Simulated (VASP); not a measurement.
A VASP calculation is set up with these files.

File KPOINTS:
```
Automatic mesh
0
Gamma
7 7 7
0 0 0
```

INCAR:
```
SYSTEM = Cu3N
PREC = Accurate
ENCUT = 520
EDIFF = 1E-6
NELM = 100
ALGO = Normal
LREAL = .FALSE.
LASPH = .TRUE.
ISMEAR = 1
SIGMA = 0.1
METAGGA = R2SCAN
LMIXTAU = .TRUE.
LMAXMIX = 4
LWAVE = .FALSE.
LCHARG = .FALSE.
IBRION = 2
ISIF = 3
NSW = 60
EDIFFG = -0.02
```

POSCAR:
```
Cu3N
1.0
  3.7761548737   0.0000000000   0.0000000000
  0.0000000000   3.7761548737   0.0000000000
  0.0000000000   0.0000000000   3.7761548737
Cu N
3 1
Cart
  0.0000000000   0.0000000000   1.8880774368
  1.8880774368   0.0000000000   0.0000000000
  0.0000000000   1.8880774368   0.0000000000
  0.0000000000   0.0000000000   0.0000000000
```

POTCAR, in this order: Cu N (PBE.64 set). Program: vasp_std.

Question: Translate this r2SCAN calculation to the unnamed code.

Answer: One equivalent input (not run):
Unnamed-code input:
```yaml
crystal:
  lattice:
    - [3.7761549, 0.0000000, 0.0000000]
    - [0.0000000, 3.7761549, 0.0000000]
    - [0.0000000, 0.0000000, 3.7761549]
  atoms:
    - { symbol: Cu, position: [0.0000000, 0.0000000, 0.5000000] }
    - { symbol: Cu, position: [0.5000000, 0.0000000, 0.0000000] }
    - { symbol: Cu, position: [0.0000000, 0.5000000, 0.0000000] }
    - { symbol: N, position: [0.0000000, 0.0000000, 0.0000000] }
kpoints:
  mp_grid: { grid: [7, 7, 7] }
hamiltonian:
  xc: r2scan
  pseudopotentials: { kind: paw }
scf:
  occupations: { method: methfessel_paxton, width: 0.1 }
  max_iter: 100
relax:
  max_steps: 60
  f_tol: 0.02
  cell: {}
output: { forces: true, stress: true, eigenvalues: true }
```
The two are equivalent in intent, not identical: each code has its own PAW files, so the cut-off isn't converted (ENCUT is set for VASP's; basis.ecutwfc is left out, and the unnamed code then takes the one that its files recommend); the unnamed code stops its SCF on the density residual and VASP on the energy change (EDIFF).

The structure comes from a computed database's Cu3N entry (Pm-3m); how it stands against other phases isn't given here. This run relaxes it. Symmetry was kept, so distortions that lower it aren't found. The start is the result of an earlier pass.
